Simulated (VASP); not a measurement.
# From one sheet to two: 2H-WTe2 monolayer, part 5 of 5

What are the lattice, gap and band positions of 2H-WTe2 monolayer, and what does a second sheet change?

VASP 6.6.1, plane waves and PAW; the level of theory is named at each step.

So far, gap on the k-mesh (eV): step 2 (relaxing the monolayer) 1.21; step 8 (a rigid stacking) 0.594; step 13 (relaxing the bilayer) 1.05.

## (14) Levels and bands of the bilayer

Level of this step: PBE with D3(BJ), no spin polarisation; plane waves and PAW (W, Te) (VASP).

The same static run as for one sheet shows what the neighbour does to the levels.

The input, INCAR:

```
SYSTEM = Te2W
PREC = Normal
ENCUT = 350
EDIFF = 1E-06
NELM = 120
ISMEAR = 0
SIGMA = 0.03
LREAL = .FALSE.
ALGO = Fast
GGA = PE
IVDW = 12
NBANDS = 24
LASPH = .TRUE.
LORBIT = 11
LWAVE = .FALSE.
LCHARG = .FALSE.
KPAR = 4
IDIPOL = 3
LDIPOL = .TRUE.
DIPOL = 0.5 0.5 0.5
LVHAR = .TRUE.
LVACPOTAV = .TRUE.
NEDOS = 1500
```

The input, POSCAR:

```
Te2W
1.0
    3.5010827409      0.0000000000      0.0000000000
   -1.7505413705      3.0320265944      0.0000000000
    0.0000000000      0.0000000000     27.3923739504
W Te
2 4
Direct
    0.3333333300      0.6666666700      0.3746930242
    0.6666666700      0.3333333300      0.6253069758
    0.6666666700      0.3333333300      0.3081860039
    0.6666666700      0.3333333300      0.4412218483
    0.3333333300      0.6666666700      0.5587781517
    0.3333333300      0.6666666700      0.6918139961
```

The input, KPOINTS:

```
Automatic mesh
0
Gamma
12 12 1
0 0 0
```

The input, KPOINTS_OPT:

```
Line mode
14
Line-mode
Reciprocal
  0.00000000   0.00000000   0.00000000 GAMMA
  0.50000000   0.00000000   0.00000000 M

  0.50000000   0.00000000   0.00000000 M
  0.33333333   0.33333333   0.00000000 K

  0.33333333   0.33333333   0.00000000 K
  0.00000000   0.00000000   0.00000000 GAMMA
```

Potentials, in the order of the species: W and Te (PBE family, release 64).

Run with:

```console
> mpirun -np 4 vasp_std
```

Output:

```text
[... set-up lines as in an earlier step ...]
 entering main loop
       N       E                     dE             d eps       ncg     rms          rms(c)
DAV:   1     0.185871876272E+03    0.18587E+03   -0.10259E+04   912   0.844E+02
DAV:   2    -0.209746203011E+02   -0.20685E+03   -0.20089E+03  1344   0.185E+02
DAV:   3    -0.395731889360E+02   -0.18599E+02   -0.18422E+02  1208   0.609E+01
DAV:   4    -0.403017597693E+02   -0.72857E+00   -0.72601E+00  1480   0.134E+01
DAV:   5    -0.403139696470E+02   -0.12210E-01   -0.12202E-01  1312   0.185E+00    0.283E+01
RMM:   6    -0.392053647094E+02    0.11086E+01   -0.36407E+00   984   0.804E+00    0.119E+01
RMM:   7    -0.388869276849E+02    0.31844E+00   -0.14955E+00   976   0.522E+00    0.534E+00
RMM:   8    -0.388783040994E+02    0.86236E-02   -0.43867E-01  1049   0.331E+00    0.104E+00
RMM:   9    -0.388767929816E+02    0.15111E-02   -0.83350E-02  1090   0.181E+00    0.111E+00
RMM:  10    -0.388789476984E+02   -0.21547E-02   -0.25860E-02  1339   0.587E-01    0.875E-01
RMM:  11    -0.388799787827E+02   -0.10311E-02   -0.36431E-03  1327   0.219E-01    0.886E-01
RMM:  12    -0.388783244563E+02    0.16543E-02   -0.82350E-03  1228   0.391E-01    0.521E-01
RMM:  13    -0.388785014947E+02   -0.17704E-03   -0.17755E-03  1197   0.155E-01    0.357E-01
RMM:  14    -0.388784462543E+02    0.55240E-04   -0.14851E-04  1181   0.628E-02    0.275E-01
RMM:  15    -0.388784326154E+02    0.13639E-04   -0.19567E-04  1106   0.607E-02    0.715E-02
RMM:  16    -0.388784386618E+02   -0.60464E-05   -0.96095E-05  1157   0.369E-02    0.451E-02
RMM:  17    -0.388784420252E+02   -0.33634E-05   -0.40935E-05  1242   0.246E-02    0.424E-02
RMM:  18    -0.388784669093E+02   -0.24884E-04   -0.69997E-06   977   0.147E-02    0.284E-02
RMM:  19    -0.388785504855E+02   -0.83576E-04   -0.23836E-04  1604   0.610E-02    0.538E-02
RMM:  20    -0.388785485533E+02    0.19322E-05   -0.30160E-06   842   0.808E-03    0.537E-02
RMM:  21    -0.388785480819E+02    0.47136E-06   -0.79533E-07   636   0.453E-03
 [... a notice as in an earlier step ...]

   1 F= -.41682848E+02 E0= -.41682848E+02  d E =-.115688E-10
 Start KPOINTS_OPT (optional k-point list driver)
k-point batch [1-19\42]
       N       E                     dE             ncg
DAV:   1     0.201735386526E+04   -0.93170E+04      912
DAV:   2    -0.176201990440E+04   -0.37794E+04     1368
DAV:   3    -0.212751513947E+04   -0.36550E+03     1192
DAV:   4    -0.214306153022E+04   -0.15546E+02     1496
DAV:   5    -0.214328987192E+04   -0.22834E+00     1264
DAV:   6    -0.214329798206E+04   -0.81101E-02     1496
DAV:   7    -0.214329817291E+04   -0.19084E-03     1288
DAV:   8    -0.214329818091E+04   -0.80006E-05     1184
DAV:   9    -0.214329818137E+04   -0.45983E-06      848
[...]
k-point batch [39-42\42]
       N       E                     dE             ncg
DAV:   1     0.131636494342E+05    0.31710E+03      192
DAV:   2     0.123759073575E+05   -0.78774E+03      296
DAV:   3     0.122802336395E+05   -0.95674E+02      240
DAV:   4     0.122758603607E+05   -0.43733E+01      320
DAV:   5     0.122757713527E+05   -0.89008E-01      272
DAV:   6     0.122757673732E+05   -0.39794E-02      320
DAV:   7     0.122757672465E+05   -0.12675E-03      280
DAV:   8     0.122757672397E+05   -0.67621E-05      336
DAV:   9     0.122757672395E+05   -0.19322E-06      184
```

It took 38 s on 4 MPI ranks of AMD EPYC 7R43, shared host; peak memory 0.94 GiB.

OUTCAR, selected parts (step 14):

```text
   NELECT =      36.0000    total number of electrons

 E-fermi :   1.6227

 k-point     1 :       0.0000    0.0000    0.0000
  band No.  band energies     occupation
    ...
     14       0.5736      2.00000
     15       0.6020      2.00000
     16       0.6020      2.00000
     17       0.6371      2.00000
     18       1.4820      2.00000
     19       4.5703      0.00000
     20       4.5716      0.00000
     21       4.6787      0.00000
     22       4.6868      0.00000
     23       4.8689      0.00000
    ...

 Edisp (eV)   -2.80430

  Total      -0.16521    -0.16521    -0.14038     0.00000     0.00000    -0.00000
  in kB      -0.91031    -0.91031    -0.77349     0.00000     0.00000    -0.00000
  external pressure =       -0.86 kB  Pullay stress =        0.00 kB

 POSITION                                       TOTAL-FORCE (eV/Angst)
 -----------------------------------------------------------------------------------
     -0.00000      2.02135     10.26373        -0.000000      0.000000     -0.010025
      1.75054      1.01068     17.12864         0.000000     -0.000000      0.010025
      1.75054      1.01068      8.44195        -0.000000      0.000000      0.011200
      1.75054      1.01068     12.08611         0.000000     -0.000000      0.000904
     -0.00000      2.02135     15.30626         0.000000      0.000000     -0.000904
     -0.00000      2.02135     18.95043        -0.000000     -0.000000     -0.011200
 -----------------------------------------------------------------------------------
    total drift:                                0.000000     -0.000000      0.000000

  FREE ENERGIE OF THE ION-ELECTRON SYSTEM (eV)
  ---------------------------------------------------
  free  energy   TOTEN  =       -41.6828475538 eV

  energy  without entropy=      -41.6828475538  energy(sigma->0) =      -41.68284755

 vacuum level on the upper side and lower side of the slab         6.093         6.093

[... 8 parts as in an earlier step ...]

[... 10 further parts left out ...]
```

This step gave:

```
electronic cycles                                 : 21
Fermi energy                                      : 1.623 eV
least gap on mesh and path                        : 0.9967 eV
least direct gap on mesh and path                 : 1.136 eV
vacuum levels                                     : 6.093, 6.093 eV
ionisation potentials of the upper and lower face : 4.592, 4.592 eV
electron affinities of the upper and lower face   : 3.595, 3.595 eV
```

The electronic bands at the labelled points (eV, zero at the valence-band top; v1 is the highest filled band, c1 the lowest empty one):

```csv
point,v4,v3,v2,v1,c1,c2,c3,c4
Γ,-0.90,-0.90,-0.86,-0.02,3.07,3.07,3.18,3.18
0.54 of the way,-1.14,-1.11,-1.04,-1.04,1.39,1.72,2.03,2.23
M,-1.14,-1.09,-0.60,-0.40,1.76,1.79,1.94,2.16
0.54 of the way,-2.04,-1.87,-0.48,-0.27,1.56,1.61,2.05,2.32
K,-2.01,-2.01,-0.20,0.00,1.14,1.14,1.56,2.23
0.54 of the way,-1.17,-1.01,-0.78,-0.66,1.17,1.56,1.91,2.03
Γ,-0.90,-0.90,-0.86,-0.02,3.07,3.07,3.18,3.18
```

Of the projections kept (W, Te), the largest for each band there; the rest of the weight can lie on other orbitals:

```csv
point,v4,v3,v2,v1,c1,c2,c3,c4
Γ,W 0.76,W 0.76,W 0.86,W 0.69,Te 0.69,Te 0.69,Te 0.72,Te 0.72
M,W 0.73,W 0.79,Te 0.79,Te 0.77,W 0.97,W 0.96,W 0.89,W 0.94
K,Te 0.55,Te 0.55,W 0.87,W 0.85,W 0.97,W 0.97,W 0.78,W 0.76
Γ,W 0.76,W 0.76,W 0.86,W 0.69,Te 0.69,Te 0.69,Te 0.72,Te 0.72
```

The planar average of the electrostatic potential oscillates, so the rows of the table below give means over windows of 1 Å about each position, cut where the curve ends. Its maxima inside the range that stand out by 2 % of the span (Å: eV): 9.5: -4.34, 11.1: -4.37, 13.7: 3.09, 16.3: -4.37, 17.9: -4.34. Its minima: 8.5: -19.0, 10.2: -7.42, 12.1: -19.0, 15.3: -19.0, 17.2: -7.42, 18.9: -19.0.

Zero at the Fermi level. Planar average of the electrostatic potential against height; means over each step:

```csv
height (Å),planar average of the electrostatic potential (eV)
0,4.48
1,4.48
2,4.47
3,4.47
4,4.47
5,4.46
6,4.37
7,2.86
8,-11.7
9,-11.3
10,-6.39
11,-6.04
12,-16.4
13,-2.78
14,1.68
15,-14.0
16,-9.42
17,-6.67
18,-6.75
19,-16.4
20,-0.638
21,4.16
22,4.45
23,4.47
24,4.47
25,4.47
26,4.48
27,4.48
```

Density of states in the PAW spheres, an atom over height of the layer and energy from the Fermi level.

Values in states/eV, 22 rows by 6 columns, each cell a mean:
```
0.00 0.00 0.00 0.00 0.00 0.00
0.00 0.06 0.02 0.02 0.06 0.00
0.12 0.70 0.18 0.18 0.70 0.12
0.39 1.60 0.39 0.39 1.60 0.39
0.32 1.09 0.30 0.30 1.09 0.32
0.51 1.37 0.50 0.50 1.37 0.51
0.67 1.36 0.65 0.65 1.36 0.67
0.31 0.82 0.34 0.34 0.82 0.31
0.41 1.02 0.40 0.40 1.02 0.41
0.38 0.66 0.36 0.36 0.66 0.38
0.46 0.72 0.36 0.36 0.72 0.46
0.45 0.72 0.44 0.44 0.72 0.45
0.32 0.44 0.27 0.27 0.44 0.32
0.29 0.43 0.29 0.29 0.43 0.29
0.45 0.65 0.48 0.48 0.65 0.45
0.24 0.43 0.29 0.29 0.43 0.24
0.13 0.22 0.16 0.16 0.22 0.13
0.10 0.17 0.13 0.13 0.17 0.10
0.00 0.00 0.00 0.00 0.00 0.00
0.00 0.00 0.00 0.00 0.00 0.00
0.00 0.00 0.00 0.00 0.00 0.00
0.00 0.00 0.00 0.00 0.00 0.00
```
Columns: height of the layer (Å) from 8.4 to 19 (not evenly spaced); rows upwards: energy from the Fermi level (eV) from -7.9 to 0.5.

The map of layer states is cut here 0.5 eV above the Fermi level, so it leaves out the states above that.

The vacuum level lies 4.59 eV above the highest filled level at the upper face; both faces agree, as the slab has next to no dipole.

The program found no field-free point at its default tolerance, but its printed level agrees with the flat part of the planar average.

## (15) Derived quantities

This step: monolayer and bilayer, PBE + D3(BJ); plane waves and PAW (VASP 6.6.1).

Derived from the runs above.

This step gave:

| Item | Value |
| --- | --- |
| polarisability per area of the slab or monolayer | 0.5028 Å |
| gap with spin orbit | 0.8858 eV |
| binding energy | -38.56 meV/Å² |
| interlayer gap | 3.220 Å |
| bilayer gap | 0.9967 eV |
| bilayer level below vacuum | 4.592 eV |
| lattice a | 3.501 Å |
| lattice b | 3.501 Å |
| thickness | 3.646 Å |
| monolayer gap | 1.208 eV |
| ionisation potential at the upper face | 4.655 eV |

VASP counts both for electrons: a positive EFIELD is a field along -c, and a positive dipole, in electrons times A, points along -c. Field, by row:

```csv
EFIELD (eV/Å),dipole along z of the monolayer (e Å),energy change of the monolayer (eV)
-0.1,-0.03707,-0.001856
0,0,0
0.1,0.03707,-0.001856
```

Rigid sheets, 3.1 Å apart. Stackings, by row:

```csv
stacking,energy above the lowest (meV/Å²)
"turned by 180 degrees, shift 0.00 0.00",0
"same orientation, shift 0.33 0.67",2.551
"turned by 180 degrees, shift 0.67 0.33",9.207
"turned by 180 degrees, shift 0.33 0.67",55.59
"same orientation, shift 0.00 0.00",61.51
```

The polarisability is the slope of the dipole against the field, as a volume for each unit of area.

## (16) Results

| Quantity | Value |
| --- | --- |
| lattice a | 3.50 Å |
| monolayer gap | 1.21 eV |
| gap with spin orbit | 0.886 eV |
| binding energy | -38.6 meV/Å² |
| interlayer gap | 3.22 Å |
| bilayer gap | 0.997 eV |
| polarisability per area of the slab or monolayer | 0.503 Å |

**Reading.** The monolayer relaxes to a = 3.501 Å and has a gap of 1.21 eV (0.89 eV with spin-orbit coupling). The ionisation potential is 4.65 eV at both faces. Of 5 rigid stackings the lowest has the upper sheet turned by 180 degrees and shifted by (0.00, 0.00) in cell vectors, and the highest lies 61.5 meV/Å² above it. Relaxed, the sheets lie 3.22 Å apart and bind by 38.6 meV/Å². The second sheet narrows the gap, to 1.00 eV. All runs are without spin polarisation. The bilayer keeps the monolayer's lattice, and only high-symmetry stackings were tried. Semilocal gaps are too small. Levels against the vacuum, binding and the bilayer's gap are without spin-orbit coupling.

[Lines on the potential files, build, host, timing and source positions are cut from VASP's logs without a mark.]

[Logs are printed without paths, hosts, clocks, repeated set-up lines and the standing remarks that a program may print on its own settings, such as how far it seeks lower states.]

[Hosts, paths, dates, database ids (printed as entryN), source tags and the programs' standing remarks are cut or masked in the printed files.]

[Runs that stopped without an error message from VASP are left out.]

[In band tables of VASP the shares of atoms and orbitals are scaled to a sum of 1 inside the atoms' spheres.]
